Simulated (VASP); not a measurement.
VASP runs on Rb3Sb2Au3 (space group R-3m) share one base input (LDA (Ceperley-Alder, Perdew-Zunger), plane waves, VASP's LDA PAW potentials (set 64)) and change the settings named in each case.

**INCAR**
```
LREAL=.FALSE.   # projection in real space or not
ISMEAR=-1
LWAVE=.FALSE.
PREC=Accurate
SYSTEM=Rb3Sb2Au3
ALGO=Normal
SIGMA=0.02
EDIFF=1E-6   # SCF stop (eV)
NELM=100   # most electronic steps
LASPH=.TRUE.
LMAXMIX=6   # l cut-off of mixed one-centre charges
ENCUT=300   # plane-wave cut-off (eV)
LCHARG=.FALSE.
ISIF=2   # forces and stress, cell fixed
```

### POSCAR
```
Rb3Sb2Au3
1
    3.2651050000     1.8851090000     7.3098800000
   -3.2651050000     1.8851090000     7.3098800000
    0.0000000000    -3.7702190000     7.3098800000
Rb Sb Au
3 2 3
Direct
  0.5000000000   0.5000000000   0.5000000000
  0.9193770000   0.9193770000   0.9193770000
  0.0806230000   0.0806230000   0.0806230000
  0.2472400000   0.2472400000   0.2472400000
  0.7527600000   0.7527600000   0.7527600000
  0.5000000000   0.0000000000   0.5000000000
  0.5000000000   0.5000000000   0.0000000000
  0.0000000000   0.5000000000   0.5000000000
```

File KPOINTS:
```
Automatic mesh
0
Gamma
3 3 3
0 0 0
```

POTCAR, in this order: Rb_sv Sb Au (LDA.64 set). Program: vasp_std.

| change | E(σ→0) (eV/atom) | pressure (GPa) | largest force (eV/Å) |
|---|---|---|---|
| base run | -3.6678 | -2.64 | 0.404 |
| GGA = PS, POTCAR Rb_sv Sb Au (PBE.64 set) | -3.4012 | -1.18 | 0.204 |
| GGA_COMPAT = .FALSE., LNONCOLLINEAR = .TRUE., LSORBIT = .TRUE., MAGMOM = 0.0 0.0 0.0 0.0 0.0 0.0 0.0 0.0 0.0 0.0 0.0 0.0 0.0 0.0 0.0 0.0 0.0 0.0 0.0 0.0 0.0 0.0 0.0 0.0, program vasp_ncl | ? | ? | ? |
| KPOINTS 5×5×5 Γ-centred mesh | -3.6708 | -2.69 | 0.350 |

Problem. Some entries are withheld; supply them.

Solution. 
- GGA_COMPAT = .FALSE., LNONCOLLINEAR = .TRUE., LSORBIT = .TRUE., MAGMOM = 0.0 0.0 0.0 0.0 0.0 0.0 0.0 0.0 0.0 0.0 0.0 0.0 0.0 0.0 0.0 0.0 0.0 0.0 0.0 0.0 0.0 0.0 0.0 0.0, program vasp_ncl, E(σ→0) (eV/atom): -3.7916
- GGA_COMPAT = .FALSE., LNONCOLLINEAR = .TRUE., LSORBIT = .TRUE., MAGMOM = 0.0 0.0 0.0 0.0 0.0 0.0 0.0 0.0 0.0 0.0 0.0 0.0 0.0 0.0 0.0 0.0 0.0 0.0 0.0 0.0 0.0 0.0 0.0 0.0, program vasp_ncl, pressure (GPa): -2.82
- GGA_COMPAT = .FALSE., LNONCOLLINEAR = .TRUE., LSORBIT = .TRUE., MAGMOM = 0.0 0.0 0.0 0.0 0.0 0.0 0.0 0.0 0.0 0.0 0.0 0.0 0.0 0.0 0.0 0.0 0.0 0.0 0.0 0.0 0.0 0.0 0.0 0.0, program vasp_ncl, largest force (eV/Å): 0.480

Energies of different potentials or functionals have different zeros.

The structure comes from a computed database's Rb3Sb2Au3 entry (R-3m); how it stands against other phases isn't given here. The cell was not relaxed at this level, forces remain on its atoms.
